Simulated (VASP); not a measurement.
# YSi3O6 (C2) in VASP: a series of runs

Aim: see how the results for YSi3O6 move with the level of theory and the settings. Levels: PBE, revPBE. Tasks: single point.

Program: VASP 6.6.1. These are calculated values, not measurements. Logs are shortened: lines on timing, memory, paths and dates and some standing lists are left out, and cuts for length are marked.

## 1. The structure

The structure is monoclinic, space group C2 (No. 5). The conventional cell has a = 7.710 Å, b = 5.410 Å, c = 7.052 Å, α = 90.00°, β = 105.62°, γ = 90.00°. Around Si (site symmetry 2) lie 4 O at 1.56 to 1.61 Å. Around Si (site symmetry 1) lie 3 O at 1.45 to 1.53 Å. Y (site symmetry 2) is surrounded by 4 O at 2.26 to 2.59 Å. Around O (site symmetry 1) lie 2 Si at 1.45 to 1.56 Å. O (site symmetry 1) has 1 Si at 1.48 Å as nearest neighbours. O (site symmetry 1) is surrounded by 2 Si at 1.53 to 1.61 Å.

The cell was built by a generator and needn't be a form met in nature.

## 2. Single point, PBE

The input, INCAR:

```
SYSTEM = YSi3O6
PREC = Accurate ; ENCUT = 520
EDIFF = 1E-6 ; ISMEAR = -1
SIGMA = 0.0424 ; LREAL = .False.
LASPH = .True. ; NELM = 100
ALGO = Fast ; ISIF = 2
LWAVE = .False. ; LCHARG = .False.
GGA = PE ; NBANDS = 40
```

The input, KPOINTS:

```
Automatic mesh
0
Gamma
  4 4 3
  0 0 0
```

The input, POSCAR:

```
YSi3O6
1.0
    3.8551970000      2.7050310000      0.0000000000
    3.8551970000     -2.7050310000      0.0000000000
    1.8986900000      0.0000000000     -6.7911830000
Si Y O
3 1 6
Direct
    0.7090000000      0.2910000000      0.5000000000
    0.3080000000      0.1960000000      0.3060000000
    0.8040000000      0.6920000000      0.6940000000
    0.0000000000      0.0000000000      0.0000000000
    0.3950000000      0.3130000000      0.4510000000
    0.6870000000      0.6050000000      0.5490000000
    0.4980000000      0.0860000000      0.1240000000
    0.9140000000      0.5020000000      0.8760000000
    0.7930000000      0.0230000000      0.6840000000
    0.9770000000      0.2070000000      0.3160000000
```

Potentials or basis: VASP PAW PBE potentials, release 64 (Si, Y_sv, O).

The run is started by

```sh
$ cat potpaw_PBE.64/Si/POTCAR potpaw_PBE.64/Y_sv/POTCAR potpaw_PBE.64/O/POTCAR > POTCAR
$ mpirun -np 1 vasp_std > vasp.out
```

OUTCAR:

```text
SYSTEM = YSi3O6
   PREC = Accurate
   ENCUT = 520
   EDIFF = 1E-6
   ISMEAR = -1
   LREAL = .False.
   LASPH = .True.
   NELM = 100
   ISIF = 2
   GGA = PE

 ion  position               nearest neighbor table
   1  0.709  0.291  0.500-   5 1.56   6 1.56   9 1.61  10 1.61   2 2.76   3 2.76   2 2.78   3 2.78

   2  0.308  0.196  0.306-   5 1.45   7 1.48  10 1.53   1 2.76   1 2.78   4 3.28   4 3.44
   3  0.804  0.692  0.694-   6 1.45   8 1.48   9 1.53   1 2.76   1 2.78   4 3.28   4 3.44
   4  0.000  0.000  0.000-   8 2.26   7 2.26  10 2.59   9 2.59   8 2.85   7 2.85   3 3.28   2 3.28
                             2 3.44   3 3.44
   5  0.395  0.313  0.451-   2 1.45   1 1.56
   6  0.687  0.605  0.549-   3 1.45   1 1.56
   7  0.498  0.086  0.124-   2 1.48   4 2.26   4 2.85
   8  0.914  0.502  0.876-   3 1.48   4 2.26   4 2.85
   9  0.793  0.023  0.684-   3 1.53   1 1.61   4 2.59
  10  0.977  0.207  0.316-   2 1.53   1 1.61   4 2.59

  LATTYP: Found a base centered monoclinic cell.
 ALAT       =     7.7103940000
 B/A-ratio  =     0.7016583070
 C/A-ratio  =     0.9145588480
 COS(beta)  =    -0.2692562769

  Lattice vectors:

 A1 = (  -3.8551970000,  -2.7050310000,   0.0000000000)
 A2 = (  -3.8551970000,   2.7050310000,   0.0000000000)
 A3 = (   1.8986900000,   0.0000000000,  -6.7911830000)

Analysis of symmetry for initial positions (statically):
=====================================================================
 Subroutine PRICEL returns:
 Original cell was already a primitive cell.

 Routine SETGRP: Setting up the symmetry group for a
 base centered monoclinic supercell.

 Subroutine GETGRP returns: Found  2 space group operations
 (whereof  2 operations were pure point group operations)
 out of a pool of  4 trial point group operations.

The static configuration has the point symmetry C_2 .

Analysis of symmetry for dynamics (positions and initial velocities):
=====================================================================
 Subroutine PRICEL returns:
 Original cell was already a primitive cell.

 Routine SETGRP: Setting up the symmetry group for a
 base centered monoclinic supercell.

 Subroutine GETGRP returns: Found  2 space group operations
 (whereof  2 operations were pure point group operations)
 out of a pool of  4 trial point group operations.

The dynamic configuration has the point symmetry C_2 .

 Subroutine INISYM returns: Found  2 space group operations
 (whereof  2 operations are pure point group operations),
 and found     1 'primitive' translations
[... 111 lines left out ...]
   POTIM  = 0.5000    time-step for ionic-motion
   TEBEG  =    0.0;   TEEND  =   0.0 temperature during run
   PSTRESS=    0.0 pullay stress
   NELECT =      59.0000    total number of electrons
   NUPDOWN=      -1.0000    fix difference up-down
   EMIN   =  10.00;   EMAX   =-10.00  energy-range for DOS
   EFERMI =   0.00;   METHOD = LEGACY
   ISMEAR =    -1;   SIGMA  =   0.04  broadening in eV -4-tet -1-fermi 0-gaus
   EFERMI_NEDOS =   21; number of points for ismear=-14 and -15
   IALGO  =     68    algorithm
   IMIX   =      4    mixing-type and parameters
     AMIX     =   0.40;   BMIX     =  1.00
     AMIX_MAG =   1.60;   BMIX_MAG =  1.00
  volume/ion in A,a.u.               =      14.16        95.59
  Fermi-wavevector in a.u.,A,eV,Ry     =   1.222627  2.310431 20.338227  1.494817
  Thomas-Fermi vector in A             =   2.357767
   LORBIT       =      0    0 simple, 1 ext, 2 COOP (PROOUT), +10 PAW based schemes
   GGA     = PE    functional components
   LHFCALC =     F    Hartree Fock is set to
   AEXX    =    0.0000 exact exchange contribution
   IVDW    =     0    specifies the selected vdW correction
   LEPSILON=     F    determine dielectric tensor
   LRPA    =     F    only Hartree local field effects (RPA)
 non-spin polarized calculation
 RMM-DIIS sequential band-by-band and
  energy-cutoff  :      520.00
  volume of cell :      141.64
 maximum number of plane-waves:      3838
   NGX = 17   NGY = 17   NGZ = 27

 number of electron      59.0000002 magnetization

 Free energy of the ion-electron system (eV)
  ---------------------------------------------------
  ext. energy  EPLUGINS =         0.00000000
  ---------------------------------------------------
  free energy    TOTEN  =       -68.40265389 eV

  energy without entropy =      -68.37492324  energy(sigma->0) =      -68.38878856

 E-fermi :   6.7186     XC(G=0):  -9.5200

 val. band max:        6.7113074105   @ k =   0.5000  -0.0000   0.3333
 cond. band min:       6.7333459680   @ k =   0.5000   0.5000  -0.0000
 fundamental gap:      0.0220385575
 Fermi energy:         6.7186287661

 k-point     1 :       0.0000    0.0000    0.0000
  band No.  band energies     occupation
      1     -38.2926      2.00000
      2     -19.9540      2.00000
      3     -18.9330      2.00000
      4     -18.4381      2.00000
      5     -18.3430      2.00000
      6     -18.3279      2.00000
[... 720 lines left out ...]
     39      10.5099      0.00000
     40      10.8323      0.00000

------------------------ aborting loop because EDIFF is reached ----------------------------------------

  FORCE on cell =-STRESS in cart. coord.  units (eV):
  Direction    XX          YY          ZZ          XY          YZ          ZX
  --------------------------------------------------------------------------------------
  -------------------------------------------------------------------------------------
  Total       34.7326868     19.8176502     31.8531615      0.0000000      0.0000000    -14.0442874
  in kB      392.8752868    224.1653534    360.3038270      0.0000000      0.0000000   -158.8605415
  external PRESSURE =     325.7814891 kB  Pullay stress =       0.0000000 kB

 VOLUME and BASIS-vectors are now :
 -----------------------------------------------------------------------------
  energy-cutoff  :      520.00
  volume of cell :      141.64
      direct lattice vectors                 reciprocal lattice vectors
     3.855197000  2.705031000  0.000000000     0.129695058  0.184840765  0.036260356
     3.855197000 -2.705031000  0.000000000     0.129695058 -0.184840765  0.036260356
     1.898690000  0.000000000 -6.791183000     0.000000000  0.000000000 -0.147249750

 POSITION                                       TOTAL-FORCE (eV/Angst)
 -----------------------------------------------------------------------------------
      4.80454      1.13070     -3.39559         0.000000      1.017770      0.000000
      2.52402      0.30296     -2.07810        -2.092865     -0.551666      3.689042
      7.08507      0.30296     -4.71308         2.092865     -0.551666     -3.689042
      0.00000      0.00000      0.00000         0.000000      0.591389      0.000000
      3.58579      0.22181     -3.06282         4.237086     -1.435761     -5.616423
      6.02330      0.22181     -3.72836        -4.237086     -1.435761      5.616423
      2.48687      1.11447     -0.84211        -0.320996      3.796160      4.925255
      7.12221      1.11447     -5.94908         0.320996      3.796160     -4.925255
      4.44454      2.08287     -4.64517         3.984733     -2.613312     -0.369334
      5.16454      2.08287     -2.14601        -3.984733     -2.613312      0.369334
 -----------------------------------------------------------------------------------
    total drift:                               -0.000000      0.001706      0.000000

  FREE ENERGIE OF THE ION-ELECTRON SYSTEM (eV)
  ---------------------------------------------------
  free  energy   TOTEN  =       -68.4026538870 eV

  energy  without entropy=      -68.3749232351  energy(sigma->0) =      -68.38878856
```

OSZICAR:

```text
N       E                     dE             d eps       ncg     rms          rms(c)
DAV:   1     0.371967999911E+03    0.37197E+03   -0.30681E+04  1360   0.137E+03
DAV:   2    -0.545944782117E+02   -0.42656E+03   -0.41677E+03  1656   0.324E+02
DAV:   3    -0.811346976055E+02   -0.26540E+02   -0.26224E+02  1720   0.822E+01
[... 14 lines left out ...]
RMM:  18    -0.684026452471E+02   -0.76955E-05   -0.82385E-05  1935   0.133E-02    0.360E-03
RMM:  19    -0.684026497206E+02   -0.44734E-05   -0.48463E-05  1575   0.865E-03    0.392E-03
RMM:  20    -0.684026518716E+02   -0.21511E-05   -0.22931E-05  1336   0.585E-03    0.360E-03
RMM:  21    -0.684026533600E+02   -0.14884E-05   -0.15802E-05  1352   0.611E-03    0.104E-02
RMM:  22    -0.684026538870E+02   -0.52695E-06   -0.78234E-06  1257   0.466E-03
   1 F= -.68402654E+02 E0= -.68388789E+02  d E =-.277307E-01
```

Run time: 3.1 min. Hardware: 1 thread of Intel Xeon Platinum 8488C (Sapphire Rapids), shared host; peak memory 0.3 GiB.

What came out:

```
Free energy            : -68.4027 eV
Pressure               : 32.6 GPa
Largest force          : 7.180 eV/Å
Band gap on the k mesh : none (metal or under the smearing width)
```

Forces in eV/Å, atoms in the order of the input:
```
Si   0.000  1.018  0.000
Si  -2.093 -0.552  3.689
Si   2.093 -0.552 -3.689
Y    0.000  0.591  0.000
O    4.237 -1.436 -5.616
O   -4.237 -1.436  5.616
O   -0.321  3.796  4.925
O    0.321  3.796 -4.925
O    3.985 -2.613 -0.369
O   -3.985 -2.613  0.369
```

Levels at points of the mesh, in eV from the Fermi level:
| k point | band 25 | band 26 | band 27 | band 28 | band 29 | band 30 | band 31 | band 32 | band 33 | band 34 |
| --- | --- | --- | --- | --- | --- | --- | --- | --- | --- | --- |
| (0.00, 0.00, 0.00) | -6.94 | -6.66 | -6.52 | -6.49 | -2.38 | 0.15 | 0.50 | 1.04 | 1.36 | 1.47 |
| (0.50, 0.00, 0.00) | -6.86 | -6.67 | -6.63 | -6.36 | -0.45 | -0.17 | 0.48 | 0.74 | 0.92 | 1.63 |
| (0.50, 0.50, 0.00) | -7.18 | -6.74 | -6.58 | -6.13 | 0.01 | 0.04 | 0.41 | 1.10 | 1.18 | 1.30 |

Caveat: the pressure on the cell as given is tens of GPa; an odd number of electrons without spin polarisation forces a metal; a magnetic or distorted state may lie lower.

## 3. Single point, revPBE

The input, INCAR:

```
SYSTEM = YSi3O6
ALGO = Normal
EDIFF = 1E-6
ENCUT = 520
GGA = RE
ISIF = 2
ISMEAR = -1
LASPH = .True.
LCHARG = .True.
LELF = .True.
LREAL = .False.
LVHAR = .True.
LWAVE = .False.
NBANDS = 40
NELM = 100
PREC = Accurate
SIGMA = 0.0424
```

The input, KPOINTS:

```
k-points
0
Gamma
  4 4 3
  0 0 0
```

POSCAR is that of step 2.

Potentials or basis: VASP PAW PBE potentials, release 64 (Si, Y_sv, O).

The run is started by

```sh
$ cat potpaw_PBE.64/Si/POTCAR potpaw_PBE.64/Y_sv/POTCAR potpaw_PBE.64/O/POTCAR > POTCAR
$ mpirun -np 1 vasp_std > vasp.out
```

Wall time 1.9 min (1 thread of Intel Xeon Platinum 8488C (Sapphire Rapids), shared host); peak memory 0.29 GiB.

Results (log left out):

| Quantity | Value |
| --- | --- |
| Free energy | -65.2284 eV |
| Pressure | 34.7 GPa |
| Largest force | 7.292 eV/Å |
| Band gap on the k mesh | none (metal or under the smearing width) |

Forces on the atoms (eV/Å):
```
Si   0.000  1.055  0.000
Si  -2.086 -0.606  3.733
Si   2.086 -0.606 -3.733
Y    0.000  0.727  0.000
O    4.268 -1.495 -5.720
O   -4.268 -1.495  5.720
O   -0.348  3.863  4.994
O    0.348  3.863 -4.994
O    4.061 -2.652 -0.396
O   -4.061 -2.652  0.396
```

Stress tensor (GPa, compression positive):
```
 41.58   0.00 -16.29
  0.00  24.27   0.00
-16.29   0.00  38.16
```

Levels at points of the mesh, in eV from the Fermi level:
```tsv
k point	band 27	band 28	band 29	band 30	band 31	band 32
(0.00, 0.00, 0.00)	-6.53	-6.50	-2.35	0.14	0.51	1.06
(0.50, 0.00, 0.00)	-6.64	-6.37	-0.46	-0.17	0.50	0.77
(0.50, 0.50, 0.00)	-6.59	-6.14	0.02	0.04	0.42	1.12
```

Caveat: the pressure on the cell as given is tens of GPa; the PAW data sets were made with another functional, which shifts forces and pressure a little; an odd number of electrons without spin polarisation forces a metal; a magnetic or distorted state may lie lower.

## 4. Single point, PBE

The input, INCAR:

```
SYSTEM = YSi3O6
PREC = Accurate
ENCUT = 520
EDIFF = 1E-7
ISMEAR = -1
SIGMA = 0.0424
LREAL = .FALSE.
LASPH = .TRUE.
NELM = 80
ALGO = Fast
ISIF = 2
LWAVE = .FALSE.
LCHARG = .FALSE.
GGA = PE
NBANDS = 40
```

The input, KPOINTS:

```
regular mesh
0
G
  4 4 3
  0 0 0
```

POSCAR is that of step 3.

The run is started by

```sh
$ cat potpaw_PBE.64/Si/POTCAR potpaw_PBE.64/Y_sv/POTCAR potpaw_PBE.64/O/POTCAR > POTCAR
$ mpirun -np 1 vasp_std > vasp.out
```

Wall time 4.7 min (1 thread of Intel Xeon Platinum 8488C (Sapphire Rapids), shared host); peak memory 0.3 GiB.

Results (log left out):

```
Free energy            : -68.4027 eV
Pressure               : 32.6 GPa
Largest force          : 7.180 eV/Å
Band gap on the k mesh : none (metal or under the smearing width)
```

Forces on the atoms (eV/Å):
```
Si   0.000  1.018  0.000
Si  -2.093 -0.551  3.689
Si   2.093 -0.551 -3.689
Y    0.000  0.591  0.000
O    4.237 -1.436 -5.616
O   -4.237 -1.436  5.616
O   -0.321  3.796  4.925
O    0.321  3.796 -4.925
O    3.984 -2.613 -0.369
O   -3.984 -2.613  0.369
```

Stress tensor (GPa, compression positive):
```
 39.29   0.00 -15.89
  0.00  22.42   0.00
-15.89   0.00  36.03
```

Levels at points of the mesh, in eV from the Fermi level:
```csv
k point,band 27,band 28,band 29,band 30,band 31,band 32
"(0.00, 0.00, 0.00)",-6.52,-6.49,-2.38,0.15,0.50,1.04
"(0.50, 0.00, 0.00)",-6.63,-6.36,-0.45,-0.17,0.48,0.74
"(0.50, 0.50, 0.00)",-6.58,-6.13,0.01,0.04,0.41,1.10
```

Caveat: the pressure on the cell as given is tens of GPa; an odd number of electrons without spin polarisation forces a metal; a magnetic or distorted state may lie lower.
